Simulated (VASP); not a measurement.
# GaF: relaxation of cell and atoms with LDA

GaF:

```xyz
2
Lattice="0.0000 2.5770 2.5770 2.5770 0.0000 2.5770 2.5770 2.5770 0.0000" Properties=species:S:1:pos:R:3 pbc="T T T"
Ga    1.2885    1.2885    1.2885
F     0.0000    0.0000    0.0000
```

The cell was built by a generator and needn't be a form met in nature.

* Program: VASP 6.6.1
* Task: relaxation of cell and atoms
* Functional: LDA
* Potentials or basis: VASP PAW LDA potentials, release 64 (Ga_d, F)
* Cutoff: 600 eV
* k mesh: 9 × 9 × 9
* Occupations: fermi-dirac, width 0.05 eV
* Spin: no spin polarisation
* Further INCAR settings: ALGO = Fast; EDIFF = 1e-07; IBRION = 2; EDIFFG = -0.005; NSW = 40; ISIF = 3

```json
{
 "Relaxed volume": "20.10 Å³/atom",
 "Relaxed cell": "a = 3.845 Å, b = 3.845 Å, c = 3.845 Å, α = 60.00°, β = 60.00°, γ = 60.00°",
 "Space group after relaxing (to 0.05 Å)": "F-43m (No. 216)",
 "Energy gained by relaxing": "67.5 meV/atom",
 "Ionic steps": "4",
 "Pressure after relaxing": "0.0 GPa",
 "Band gap on the k mesh": "1.78 eV, direct"
}
```

The path:
```csv
step,energy change (eV),largest force (eV/Å),pressure (GPa),volume (Å³)
1,0.0000,0.0000,8.29,34.23
2,-0.1289,0.0000,1.42,38.80
3,-0.1348,0.0000,-0.25,40.46
4,-0.1350,0.0000,0.00,40.20
```

Final structure:
```
Ga F
1.0
     0.00000    2.71904    2.71904
     2.71904    0.00000    2.71904
     2.71904    2.71904    0.00000
Ga F
1 1
Direct
  0.25000 0.25000 0.25000
  0.00000 0.00000 0.00000
```

Levels at points of the mesh, in eV from the valence-band top:
```
           k point  band 7  band 8  band 9  band 10  band 11  band 12  band 13  band 14
(0.00, 0.00, 0.00)   -4.55   -4.23   -4.23    -4.23     6.57     6.57     6.57    10.31
```

Wall time 38 s on 1 thread of Intel(R) Xeon(R) 6975P-C (Granite Rapids) (shared host), peak memory 0.16 GiB.

Caveat: the volume moved by over 15 % at a fixed basis, so the end points are rough; an odd mesh through Γ misses points on the zone boundary, where band edges often lie.
